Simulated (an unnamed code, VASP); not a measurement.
**Cross-check of Zn5Si7O19 (silicate glass) between VASP and the unnamed code**

One calculation is typed for both programs; each brings its own data sets. How far apart do they land? Of the first pair: The structure shown is the start of the unnamed-code relaxation below; VASP solves that cell, so the two are compared at the walk's first step.

Program: the unnamed code. Level of theory: plane waves, with VASP 6.6.1 beside it; PBE. Results are calculated unless marked as measured.

### Step 1. Starting point

The cell holds 31 atoms: 7 Si, 5 Zn and 19 O. Its edges and angles: a = 7.201 Å, b = 7.201 Å, c = 7.201 Å, α = 90.0°, β = 90.0°, γ = 90.0°. As first built, before any earlier steps moved the atoms or strained the cell (in the runner's words): kind silicate glass; units_of_the_quenched_model {'SiO2': 7, 'ZnO': 5}; melt_K 3000; rate_K_ps 50; atoms 31.

### Step 2. The unnamed code: relaxation, PBE

The unnamed code runs on its PAW soft_1 files.

The two programs are compared at the cell with which this relaxation starts, whose forces are those of its first step.

input.yaml

```yaml
crystal:
  lattice:
    - [7.2005560749, 0.0, 0.0]
    - [0.0, 7.2005560749, 0.0]
    - [0.0, 0.0, 7.2005560749]
  atoms:
    - { symbol: Si, position: [0.45554, 0.902426, 0.774672] }
    - { symbol: Si, position: [0.498211, 0.037354, 0.19358] }
    - { symbol: Si, position: [0.813723, 0.46111, 0.908444] }
    - { symbol: Si, position: [0.051892, 0.768674, 0.710454] }
    - { symbol: Si, position: [0.252421, 0.238873, 0.635637] }
    - { symbol: Si, position: [0.564725, 0.520745, 0.596221] }
    - { symbol: Si, position: [0.161634, 0.76476, 0.271468] }
    - { symbol: Zn, position: [0.473928, 0.497774, 0.181493] }
    - { symbol: Zn, position: [0.157484, 0.306709, 0.111191] }
    - { symbol: Zn, position: [0.842985, 0.101601, 0.507943] }
    - { symbol: Zn, position: [0.886758, 0.037245, 0.980083] }
    - { symbol: Zn, position: [0.7661, 0.740688, 0.249431] }
    - { symbol: O, position: [0.417357, 0.236157, 0.19555] }
    - { symbol: O, position: [0.41228, 0.067714, 0.62811] }
    - { symbol: O, position: [0.641357, 0.547341, 0.395307] }
    - { symbol: O, position: [0.883185, 0.29907, 0.038273] }
    - { symbol: O, position: [0.545855, 0.982518, 0.967493] }
    - { symbol: O, position: [0.08493, 0.749323, 0.48602] }
    - { symbol: O, position: [0.965254, 0.590068, 0.806967] }
    - { symbol: O, position: [0.000203, 0.862524, 0.155176] }
    - { symbol: O, position: [0.556887, 0.727693, 0.68236] }
    - { symbol: O, position: [0.246537, 0.819146, 0.808014] }
    - { symbol: O, position: [0.207597, 0.56516, 0.192052] }
    - { symbol: O, position: [0.682549, 0.000775, 0.309345] }
    - { symbol: O, position: [0.906769, 0.939954, 0.728805] }
    - { symbol: O, position: [0.198101, 0.234126, 0.848563] }
    - { symbol: O, position: [0.680413, 0.591401, 0.030274] }
    - { symbol: O, position: [0.693408, 0.387308, 0.728162] }
    - { symbol: O, position: [0.365017, 0.428201, 0.594378] }
    - { symbol: O, position: [0.348513, 0.883459, 0.255623] }
    - { symbol: O, position: [0.088345, 0.207491, 0.495327] }
  symmetry: { detect: false }
kpoints:
  mp_grid: { grid: [2, 2, 2] }
scf:
  occupations: { method: fermi_dirac, width: 0.05 }
hamiltonian:
  xc: pbe
  pseudopotentials: { kind: paw, paw: { folder: soft_1 } }
output:
  forces: true
  stress: true
relax:
  f_tol: 0.04
  max_steps: 100
  escape_saddle: false
  cell: { stress_tol: 0.4, fix: [] }
```

Launch:

```bash
$ dft run input.yaml --threads 4 --pin off --max-ram 14336MiB --backend cpu --events-out ev --progress --plain --runs-dir out
```

Numbers of over 12 decimals in the logs are rounded to 6 here.

The program printed:

```text
Engine: dft, aarch64-unknown-linux-gnu
Pseudopotentials: kind: paw
Pseudopotential: Si, paw, valence charge 4, recommended cutoff 420 eV (normal), soft_1/Si.paw
Pseudopotential: Zn, paw, valence charge 12, recommended cutoff 420 eV (normal), soft_1/Zn.paw
Pseudopotential: O, paw, valence charge 6, recommended cutoff 420 eV (normal), soft_1/O.paw
Functional definition: PBE
  parameter kappa = 0.804
  parameter beta = 0.066725
  exchange = pbe_x(kappa = kappa, mu = beta*pi^2/3)
  correlation = pbe_c(beta = beta)
Crystal: 31 atoms, lattice volume = 373.334 Å³
Basis set: ecut = 420 eV, 7153 PW (Γ), exchange–correlation on 100×100×100 points (8 copies of the dense FFT grid, shifted against one another)
Bands: 132, of which v1, the nominal top of the filled ones, is band 101 counted from 1 (100 counted from 0)
Symmetry: 1 space group operations
k-points: 8
Non-local potential: Si, projectors of the file, l = 0: 2, l = 1: 2, l = 2: 1
Non-local potential: Zn, projectors of the file, l = 0: 2, l = 1: 2, l = 2: 3, l = 3: 1
Non-local potential: O, projectors of the file, l = 0: 2, l = 1: 2, l = 2: 1
PAW form: soft (Blöchl's): semilocal exchange-correlation on the pseudo side does not see the compensation charge
PAW one-centre angular grid: Si, 110 points (default); XC on 64 Gauss nodes
PAW one-centre angular grid: Zn, 590 points (default); XC on 64 Gauss nodes
PAW one-centre angular grid: O, 110 points (default); XC on 64 Gauss nodes
Initial density: superposition of atomic densities (chi_scale 0.1, normalization cell, long waves kept (reshape's long-wave potential 0.89 eV rms))
Initial wavefunctions: pseudopotential atomic-orbital guess
Functional: x = pbe(κ = 0.804, μ = 0.219515), c = pbe(β = 0.066725)
SCF iter   1: F=—  HF=-31863.949159 eV  |F-HF|=—  |Δ(HF+E_count)|=         —  Δρ=1.30e-1  dr2=5.05e1  ethr=3.10e-3  ⟨swp⟩=6.0  Hψ=4822  notcnv=0  defer=77
preconditioner: auto → Resta (q_TF=auto, 2.463 Å⁻¹)  ε∞=3.7  [insulator: Δε(μ)=2.560 eV  Ē_g=16.564 eV  σ=0.050 eV  W_gap=1.00  n_scr=80 (ndim 8)  ℏωp=27.3 eV  f_vac=0.023  D(μ)=0.00/eV (n_scr^D=0)  ε∞_Penn≈3.7]
SCF iter   2: F=—  HF=-31849.666242 eV  |F-HF|=—  |Δ(HF+E_count)|=    1.43e1  Δρ=3.89e-2  dr2=4.75e0  ethr=3.10e-3  ⟨swp⟩=3.0  Hψ=2106  notcnv=0  defer=207
SCF iter   3: F=—  HF=-31848.253187 eV  |F-HF|=—  |Δ(HF+E_count)|=    1.41e0  Δρ=2.07e-2  dr2=1.58e0  ethr=2.35e-3  ⟨swp⟩=2.0  Hψ=1866  notcnv=0  defer=207
SCF iter   4: F=—  HF=-31848.145294 eV  |F-HF|=—  |Δ(HF+E_count)|=   1.08e-1  Δρ=1.13e-2  dr2=2.75e-1  ethr=7.82e-4  ⟨swp⟩=3.0  Hψ=1523  notcnv=0  defer=207
SCF iter   5: F=—  HF=-31848.146954 eV  |F-HF|=—  |Δ(HF+E_count)|=   1.66e-3  Δρ=3.30e-3  dr2=3.26e-2  ethr=1.36e-4  ⟨swp⟩=2.4  Hψ=1866  notcnv=0  defer=206
SCF iter   6: F=—  HF=-31848.153867 eV  |F-HF|=—  |Δ(HF+E_count)|=   6.91e-3  Δρ=1.15e-3  dr2=5.17e-3  ethr=1.61e-5  ⟨swp⟩=2.0  Hψ=1564  notcnv=0  defer=206
SCF iter   7: F=—  HF=-31848.154748 eV  |F-HF|=—  |Δ(HF+E_count)|=   8.80e-4  Δρ=6.41e-4  dr2=1.19e-3  ethr=2.56e-6  ⟨swp⟩=2.0  Hψ=1522  notcnv=0  defer=206
SCF iter   8: F=—  HF=-31848.155239 eV  |F-HF|=—  |Δ(HF+E_count)|=   4.91e-4  Δρ=1.71e-4  dr2=8.15e-5  ethr=5.88e-7  ⟨swp⟩=2.0  Hψ=1522  notcnv=0  defer=206
SCF iter   9: F=—  HF=-31848.154440 eV  |F-HF|=—  |Δ(HF+E_count)|=   7.99e-4  Δρ=1.36e-4  dr2=4.68e-5  ethr=4.03e-8  ⟨swp⟩=2.0  Hψ=1682  notcnv=0  defer=206
SCF iter  10: F=—  HF=-31848.154432 eV  |F-HF|=—  |Δ(HF+E_count)|=   8.49e-6  Δρ=2.92e-5  dr2=2.10e-6  ethr=2.31e-8  ⟨swp⟩=2.0  Hψ=1563  notcnv=0  defer=206
SCF iter  11: F=—  HF=-31848.154436 eV  |F-HF|=—  |Δ(HF+E_count)|=   4.19e-6  Δρ=2.14e-5  dr2=1.05e-6  ethr=1.04e-9  ⟨swp⟩=2.0  Hψ=1570  notcnv=0  defer=206
SCF iter  12: F=—  HF=-31848.154435 eV  |F-HF|=—  |Δ(HF+E_count)|=   2.54e-7  Δρ=5.71e-6  dr2=1.01e-7  ethr=5.19e-10  ⟨swp⟩=2.0  Hψ=1552  notcnv=0  defer=206
SCF iter  13: F=-31848.154436 eV  HF=-31848.154436 eV  |F-HF|=1.58e-8  |Δ(HF+E_count)|=   1.07e-7  Δρ=3.77e-6  dr2=3.45e-8  ethr=4.95e-11  ⟨swp⟩=4.0  Hψ=3360  notcnv=0
SCF 1 converged in 13 iterations: F = -31848.154436 eV  dr2 = 3.45e-8
  greatest PAW one-centre occupation: 0.992 electrons in one spin orbital (limit 2), on the Zn atom at site 8 (counted from 0), in its partial waves of l = 2
relax step   1: F+E_penalty+E_count = -31848.15443554 eV  Δ(F+E_penalty+E_count) = +0.000e0 eV  max|allowed force component| = 2.200e0 eV/Å  Δτ_max = 0.0000 Å  P = +7.075 GPa  Ω = 373.334 Å³  (13 SCF iters, dr2 threshold 1.00e-7 eV, accepted)
[...]
relax step  16: F+E_penalty+E_count = -31850.38519645 eV  Δ(F+E_penalty+E_count) = -1.486e-3 eV  max|allowed force component| = 2.562e-2 eV/Å  Δτ_max = 0.0145 Å  P = -0.006 GPa  Ω = 388.679 Å³  energy of the carried Pulay correction = -4.972e-3 eV  (7 SCF iters, dr2 threshold 2.64e-7 eV, accepted)
[...]
relax step  17: F+E_penalty+E_count = -31850.39078212 eV  Δ(F+E_penalty+E_count) = -5.586e-3 eV  max|allowed force component| = 2.590e-2 eV/Å  Δτ_max = 0.0000 Å  P = -0.001 GPa  Ω = 388.679 Å³  stress off target by 5.18e-2 GPa  SCF on the basis re-selected at this cell (its energy is not comparable with the rows above)  (4 SCF iters)
basis re-selected at this cell: Δ(F+E_penalty+E_count) = -5.586e-3 eV, ΔP = +0.006 GPa vs the last step (what re-selecting the basis moved, of the pressure what is left beyond the Pulay correction that the steps carried, after the strain that the cell walked since its last selection, with what the two solves' SCF thresholds leave and, on support functions, any second-order correction that the steps lacked; it is no m [...]
SCF converged after 4 iterations
Free energy (F): -31850.390782 eV
Harris-Foulkes:  -31850.390782 eV  (|F-HF|=2.94e-8)
Internal energy: -31850.390782 eV  (E = F + TS)
E sigma→0 (E₀):  -31850.390782 eV
Fermi energy:    5.847935 eV
--- Per-component energies (eV) ---
  E_band       = -417.498256
  E_kinetic    = 4282.078686
  E_local      = -19841.396092  (includes V_loc(G=0)·N_el)
  E_nonlocal   = 5276.237505
  E_hartree    = 7583.950255
  E_xc         = -2149.143930
  E_vxc        = -2327.572510  (∫ρ·V_xc dr)
  E_paw        = -16189.855826  (= ΣΔE_a)
  E_vpaw       = -2974.753062  (= ΣTr[D̂ρ^β])
  E_aug_tail   = 0.014142  (compensation charges beyond the density's cutoff)
  E_ewald      = -10812.275521
  E_smearing   = -0.000000  (= −TS)
  E_closure    = 0.000000  (closes the sum)
  Σ components = -31850.390782   (vs F -31850.390782, Δ=0.00e0)
--- Forces (eV/Å), atoms counted from 1 ---
  atom   1  Si     0.00409297    -0.01504521    -0.00298473
  atom   2  Si     0.01245115    -0.00166572     0.01596499
  atom   3  Si     0.00139233     0.02589588     0.01656455
  atom   4  Si     0.00594288    -0.00938357    -0.01195831
  atom   5  Si    -0.00163983     0.00462474    -0.01697762
  atom   6  Si     0.00110281    -0.00220849    -0.01907105
  atom   7  Si    -0.00469239     0.01172285    -0.01056742
  atom   8  Zn     0.01376540    -0.00932578     0.01123400
  atom   9  Zn    -0.00752369     0.00232742     0.00732789
  atom  10  Zn    -0.00183783     0.00329493     0.00100929
  atom  11  Zn     0.00215424    -0.00951076    -0.00449183
  atom  12  Zn    -0.00072415    -0.00959781    -0.00677642
  atom  13  O      0.00468887     0.00230463    -0.00413940
  atom  14  O      0.00095455     0.00408344     0.00219145
  atom  15  O     -0.00898321    -0.00151482     0.00046072
  atom  16  O      0.00022997     0.00406918    -0.00242402
  atom  17  O      0.00134811     0.00065138     0.00198308
  atom  18  O     -0.00395611     0.00213986     0.01846253
  atom  19  O     -0.00009039    -0.00046822     0.00189946
  atom  20  O      0.01273242     0.00312730     0.00461646
  atom  21  O     -0.00669983     0.01402087     0.00541399
  atom  22  O      0.00104255    -0.00001708    -0.00127774
  atom  23  O     -0.00855924    -0.00677214     0.00088086
  atom  24  O     -0.01191383     0.00335679    -0.01336265
  atom  25  O     -0.00368349    -0.00333033     0.00943456
  atom  26  O     -0.00422321     0.00344536     0.00951650
  atom  27  O      0.00758426    -0.01139225    -0.00145624
  atom  28  O     -0.00829841    -0.00427436    -0.00714351
  atom  29  O     -0.00133080    -0.00874150     0.00402497
  atom  30  O     -0.00415437     0.00662732    -0.00664642
  atom  31  O      0.00881699     0.00155367    -0.00169643
  max |Σ_I F_I| component: 1.15e-5 eV/Å
--- Stress (GPa, compression-positive) ---
        0.030917      -0.007167      -0.024434
       -0.007169      -0.004835       0.029471
       -0.024437       0.029469      -0.028493
  P = ⅓ Tr σ = -0.0008 GPa (-0.008 kbar)
--- Relaxed structure (15 steps of the walk, 13 accepted, 2 SCFs on fresh bases) ---
  F+E_penalty+E_count = -31850.39078212 eV   max|allowed force component| = 2.590e-2 eV/Å   (the final SCF, on the basis selected at the relaxed cell)
  cell:  # Å, volume = 388.6786 Å³
    - [7.522480, 0.011737, -0.230935]
    - [0.011737, 7.311409, 0.361741]
    - [-0.230935, 0.361741, 7.091934]
  atoms:
    - { symbol: Si, position: [0.422458, 0.897150, 0.778196] }
    - { symbol: Si, position: [0.484782, 0.031512, 0.187146] }
    - { symbol: Si, position: [0.814797, 0.459901, 0.929047] }
    - { symbol: Si, position: [0.041726, 0.758845, 0.695304] }
    - { symbol: Si, position: [0.249324, 0.241727, 0.628694] }
    - { symbol: Si, position: [0.548965, 0.534641, 0.619290] }
    - { symbol: Si, position: [0.168057, 0.760367, 0.268479] }
    - { symbol: Zn, position: [0.497156, 0.488182, 0.195740] }
    - { symbol: Zn, position: [0.151346, 0.321767, 0.171538] }
    - { symbol: Zn, position: [0.878713, 0.096654, 0.444175] }
    - { symbol: Zn, position: [0.980352, 0.060192, 0.923979] }
    - { symbol: Zn, position: [0.776698, 0.750958, 0.252181] }
    - { symbol: O, position: [0.410543, 0.240508, 0.176405] }
    - { symbol: O, position: [0.403133, 0.077795, 0.623507] }
    - { symbol: O, position: [0.640478, 0.565837, 0.417583] }
    - { symbol: O, position: [0.907141, 0.281536, 0.058366] }
    - { symbol: O, position: [0.513458, 0.954722, 0.979429] }
    - { symbol: O, position: [0.074461, 0.717872, 0.475998] }
    - { symbol: O, position: [0.962631, 0.580375, 0.812899] }
    - { symbol: O, position: [-0.00149555, 0.864493, 0.143570] }
    - { symbol: O, position: [0.537515, 0.735103, 0.701186] }
    - { symbol: O, position: [0.226481, 0.807344, 0.812403] }
    - { symbol: O, position: [0.240634, 0.574362, 0.190345] }
    - { symbol: O, position: [0.680460, -0.0015962, 0.304070] }
    - { symbol: O, position: [0.907784, 0.937469, 0.689379] }
    - { symbol: O, position: [0.168127, 0.218800, 0.832630] }
    - { symbol: O, position: [0.704700, 0.583330, 0.061216] }
    - { symbol: O, position: [0.670806, 0.390712, 0.768188] }
    - { symbol: O, position: [0.354553, 0.438642, 0.590222] }
    - { symbol: O, position: [0.336842, 0.896747, 0.288391] }
    - { symbol: O, position: [0.097331, 0.231442, 0.446858] }
```

Run time: 2.3 min. Hardware: 4 threads of Arm Neoverse V1, shared host; peak memory 1.4 GiB.

Reading the cycles: dr2 is the Hartree energy of the density residual (eV), the measure of convergence; HF is the Harris–Foulkes estimate of the energy, which meets the free energy F at convergence.

### Step 3. VASP: single point, PBE, start cell, pair 1

The same cell, functional, mesh and smearing now go to VASP, with its own data sets.

Lines of VASP's logs that name or quote its potential files are left out.

INCAR

```
SYSTEM = Zn5Si7O19
PREC = Accurate
ENCUT = 520
EDIFF = 1E-06
NELM = 120
ISMEAR = -1
SIGMA = 0.05
LREAL = Auto
ALGO = Normal
GGA = PE
NBANDS = 124
LORBIT = 11
LWAVE = .FALSE.
LCHARG = .FALSE.
ISIF = 2
LASPH = .TRUE.
GGA_COMPAT = .FALSE.
EFERMI = MIDGAP
KPAR = 4
```

POSCAR

```
Zn5Si7O19
1.0
    7.2005560000      0.0000000000      0.0000000000
    0.0000000000      7.2005560000      0.0000000000
    0.0000000000      0.0000000000      7.2005560000
Si Zn O
7 5 19
Direct
    0.4555399611      0.9024260071      0.7746719837
    0.4982109715      0.0373540599      0.1935800513
    0.8137229958      0.4611099476      0.9084440146
    0.0518919650      0.7686739746      0.7104540261
    0.2524210630      0.2388729426      0.6356370258
    0.5647250018      0.5207450647      0.5962210418
    0.1616340460      0.7647599713      0.2714680644
    0.4739279856      0.4977740608      0.1814930680
    0.1574839499      0.3067089541      0.1111909969
    0.8429850417      0.1016010430      0.5079429977
    0.8867580504      0.0372450405      0.9800830658
    0.7661000067      0.7406879413      0.2494310162
    0.4173569374      0.2361570412      0.1955500381
    0.4122799684      0.0677139376      0.6281099682
    0.6413570008      0.5473410664      0.3953069735
    0.8831849929      0.2990699607      0.0382730167
    0.5458550701      0.9825180167      0.9674930658
    0.0849299693      0.7493229689      0.4860199685
    0.9652540720      0.5900680447      0.8069669898
    0.0002030399      0.8625239495      0.1551759336
    0.5568869959      0.7276929726      0.6823599455
    0.2465369341      0.8191460493      0.8080139923
    0.2075970245      0.5651599682      0.1920519749
    0.6825489587      0.0007749402      0.3093450006
    0.9067690051      0.9399539424      0.7288049701
    0.1981009522      0.2341259481      0.8485629443
    0.6804130126      0.5914009974      0.0302740511
    0.6934079813      0.3873080079      0.7281619642
    0.3650169515      0.4282009611      0.5943779897
    0.3485129482      0.8834589996      0.2556230380
    0.0883449834      0.2074910604      0.4953270275
```

KPOINTS

```
Automatic mesh
0
Gamma
2 2 2
0 0 0
```

PAW data sets: Si, Zn and O (PBE family, release 64).

Launch:

```bash
$ mpirun -np 4 vasp_std
```

The program printed:

```text
[banner, memory and clock lines left out]
running    4 mpi-ranks, on    1 nodes
[...]
LDA part: xc-table for (Slater+PW92), standard interpolation
 POSCAR, INCAR and KPOINTS ok, starting setup
[...]
entering main loop
       N       E                     dE             d eps       ncg     rms          rms(c)
DAV:   1     0.260935756701E+04    0.26094E+04   -0.92003E+04  1984   0.185E+03
DAV:   2     0.226981637344E+03   -0.23824E+04   -0.22593E+04  2152   0.502E+02
DAV:   3    -0.211997332724E+03   -0.43898E+03   -0.43020E+03  2136   0.222E+02
DAV:   4    -0.239950433161E+03   -0.27953E+02   -0.27696E+02  2360   0.620E+01
[...]
DAV:  17    -0.205866595214E+03   -0.38307E-05   -0.29213E-05  3008   0.648E-02    0.722E-03
DAV:  18    -0.205866596661E+03   -0.14462E-05   -0.18217E-05  2144   0.205E-02    0.412E-03
DAV:  19    -0.205866596740E+03   -0.79726E-07   -0.16811E-06  1448   0.724E-03
   1 F= -.20586660E+03 E0= -.20586660E+03  d E =-.292469E-09
```

Parts of OUTCAR (step 3):

```text
  Total       20.0339703     21.8144803     10.1102487     -0.5612693      0.7422422     -2.4308246
  in kB       85.9764502     93.6175685     43.3884687     -2.4087059      3.1853573    -10.4319648
  external PRESSURE =      74.3274958 kB  Pullay stress =       0.0000000 kB

 POSITION                                       TOTAL-FORCE (eV/Angst)
 -----------------------------------------------------------------------------------
      3.28014      6.49797      5.57807        -2.143860      0.280726     -0.302147
      3.58740      0.26897      1.39388        -0.864298     -1.550569     -1.640056
      5.85926      3.32025      6.54130        -0.605699      1.002360     -1.562640
      0.37365      5.53488      5.11566         0.941872      0.545724     -0.688950
      1.81757      1.72002      4.57694         0.827874     -0.981802      1.933322
      4.06633      3.74965      4.29312        -0.472584      0.266669      1.986085
      1.16385      5.50670      1.95472         0.069065      0.338866      1.030781
      3.41255      3.58425      1.30685         0.155477      0.029547     -0.106563
      1.13397      2.20847      0.80064        -0.048601      0.007466     -0.775376
      6.06996      0.73158      3.65747         0.729568      0.036937      0.178017
      6.38515      0.26818      7.05714         0.273826      0.043734     -0.583234
      5.51635      5.33336      1.79604         0.321362     -0.274654      0.111032
      3.00520      1.70046      1.40807        -1.092638      2.008555      0.299087
      2.96865      0.48758      4.52274         1.271189      0.236900     -1.005271
[...]
-----------------------------------------------------------------------------------
    total drift:                               -0.006434     -0.004414     -0.006263

  FREE ENERGIE OF THE ION-ELECTRON SYSTEM (eV)
  ---------------------------------------------------
  free  energy   TOTEN  =      -205.8665967404 eV

  energy  without entropy=     -205.8665967401  energy(sigma->0) =     -205.86659674

[... 3 further parts left out ...]
[key lines of the parts left out:]
E-fermi :   3.6349
```

The run ends at a pressure of 7.43 GPa, with forces up to 2.7 eV/Å.

### Step 4. Side by side

Known differences besides the potentials themselves: the cutoff is 420 eV in the unnamed code and 520 eV in VASP (PREC = Accurate, projectors in real space). Total energies have different zeros and are not compared.

Forces on 8 of the 31 atoms, those with the largest forces and the largest differences (eV/Å; atoms numbered as in POSCAR):

```csv
atom,"unnamed code x, y, z","VASP x, y, z"
Si1,"-2.185, 0.305, -0.326","-2.144, 0.281, -0.302"
Si2,"-0.852, -1.514, -1.623","-0.864, -1.551, -1.640"
Si5,"0.792, -1.010, 1.980","0.828, -0.982, 1.933"
Zn10,"0.785, 0.025, 0.181","0.730, 0.037, 0.178"
O13,"-1.096, 2.020, 0.287","-1.093, 2.009, 0.299"
O15,"1.232, 0.178, -2.200","1.260, 0.167, -2.180"
O16,"0.614, -1.747, 1.309","0.593, -1.731, 1.334"
O31,"-1.761, -0.105, -2.037","-1.737, -0.084, -2.079"
```

The forces differ by 20 meV/Å r.m.s., which is 2.2 % of the r.m.s. force of 0.937 eV/Å (both taken over all components).

### Step 5. The unnamed code: relaxation, PBE

This run makes the geometry at which the two programs are then compared. The cell compared in this pair holds 388.68 Å³, against 373.33 Å³ for the pair before.

The structure compared here is the end of the unnamed-code relaxation.

This is the run of step 2 again, met here at its other cell.

[end of part 1 of 2]

[Lines on the potential files, build, host, timing and source positions are cut from VASP's logs without a mark.]

[Logs are printed without paths, hosts, clocks, repeated set-up lines and the standing remarks that a program may print on its own settings, such as how far it seeks lower states.]

[Hosts, paths, dates, database ids (printed as entryN), source tags and the programs' standing remarks are cut or masked in the printed files.]

[VASP runs that did not converge can be left out without a line of their own.]
